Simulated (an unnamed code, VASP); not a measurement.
Given: the input of a run of VASP 6.6.1 on CsRe.

The input INCAR:

```
PREC = Accurate
ENCUT = 600
EDIFF = 1E-7
ISMEAR = -1
SIGMA = 0.05
LREAL = False
LASPH = True
NELM = 60
ALGO = Fast
ISIF = 2
LWAVE = False
LCHARG = False
LMAXMIX = 4
GGA = PE
NBANDS = 15
```

The input KPOINTS:

```
regular mesh
0
Gamma
  7 7 7
```

The input POSCAR:

```
CsRe
1.0
    0.0000000000      3.4223023900      3.4223023900
    3.4223023900      0.0000000000      3.4223023900
    3.4223023900      3.4223023900      0.0000000000
Cs Re
1 1
Direct
    0.2500000000      0.2500000000      0.2500000000
    0.5000000000      0.5000000000      0.5000000000
```

The input KPOINTS_OPT:

```
path GXWKGLUWLK,UX
20
line-mode
reciprocal
 0.0000000000  0.0000000000  0.0000000000  G
 0.5000000000  0.0000000000  0.5000000000  X

 0.5000000000  0.0000000000  0.5000000000  X
 0.5000000000  0.2500000000  0.7500000000  W

 0.5000000000  0.2500000000  0.7500000000  W
 0.3750000000  0.3750000000  0.7500000000  K

 0.3750000000  0.3750000000  0.7500000000  K
 0.0000000000  0.0000000000  0.0000000000  G

 0.0000000000  0.0000000000  0.0000000000  G
 0.5000000000  0.5000000000  0.5000000000  L

 0.5000000000  0.5000000000  0.5000000000  L
 0.6250000000  0.2500000000  0.6250000000  U

 0.6250000000  0.2500000000  0.6250000000  U
 0.5000000000  0.2500000000  0.7500000000  W

 0.5000000000  0.2500000000  0.7500000000  W
 0.5000000000  0.5000000000  0.5000000000  L

 0.5000000000  0.5000000000  0.5000000000  L
 0.3750000000  0.3750000000  0.7500000000  K

 0.6250000000  0.2500000000  0.6250000000  U
 0.5000000000  0.0000000000  0.5000000000  X
```

Potentials or basis: VASP PAW PBE potentials, release 64 (Cs_sv, Re).

The run is started by

```console
$ cat potpaw_PBE.64/Cs_sv/POTCAR potpaw_PBE.64/Re/POTCAR > POTCAR
$ mpirun -np 1 vasp_std > vasp.out
```

Problem. Translate it to the unnamed code. Potentials there: unnamed-code PAW.

Solution. As run (the cutoff follows the program's own potentials):

File input.yaml:

```yaml
crystal:
  lattice:
    - [0.0, 3.42230239, 3.42230239]
    - [3.42230239, 0.0, 3.42230239]
    - [3.42230239, 3.42230239, 0.0]
  atoms:
    - { symbol: Cs, position: [0.25, 0.25, 0.25] }
    - { symbol: Re, position: [0.5, 0.5, 0.5] }
hamiltonian:
  xc: pbe
  pseudopotentials: { kind: paw }
kpoints:
  mp_grid: { grid: [7, 7, 7] }
  band_path:
    path:
      - [[0.0, 0.0, 0.0], [0.5, 0.0, 0.5], [0.5, 0.25, 0.75], [0.375, 0.375, 0.75], [0.0, 0.0, 0.0], [0.5, 0.5, 0.5], [0.625, 0.25, 0.625], [0.5, 0.25, 0.75], [0.5, 0.5, 0.5], [0.375, 0.375, 0.75]]
      - [[0.625, 0.25, 0.625], [0.5, 0.0, 0.5]]
    npoints: 14
scf:
  occupations: { method: fermi_dirac, width: 0.05 }
  n_extra_bands: 6
output:
  forces: true
  stress: true
  eigenvalues: true
  fatbands: true
```

Potentials or basis: unnamed-code PAW.

Run with:

```console
$ dft run input.yaml --threads 2 --pin off --max-ram 5632MiB --backend cpu --events-out ev --progress --plain --runs-dir out
```

Both were run:

|  | VASP | unnamed code | unnamed code less VASP |
| --- | --- | --- | --- |
| gap on the k mesh at the Fermi level (eV) | none | none | - |
| pressure (GPa) | -0.8 | -1.5 | -0.73 |

A gap of «none» marks a metal or a gap that the smearing closes. With one functional, cell and mesh, what is left measures potentials, basis and numerics. The two sets of potentials don't hold the same shells in valence.

Caveats: spin-orbit coupling is left out, which moves the levels of the heavy elements.

Cost of the runs:

- unnamed code: 7.4 s of wall time on 2 threads of an Arm Neoverse V2, started by `dft run input.yaml --threads 2 --pin off --max-ram 5632MiB --backend cpu --events-out ev --progress --plain --runs-dir out`.

Each time is that of a single run on a host shared with other jobs, which can slow it. A run may also have computed things that aren't shown. The unnamed code was a development build. These times show the scale of the cost.
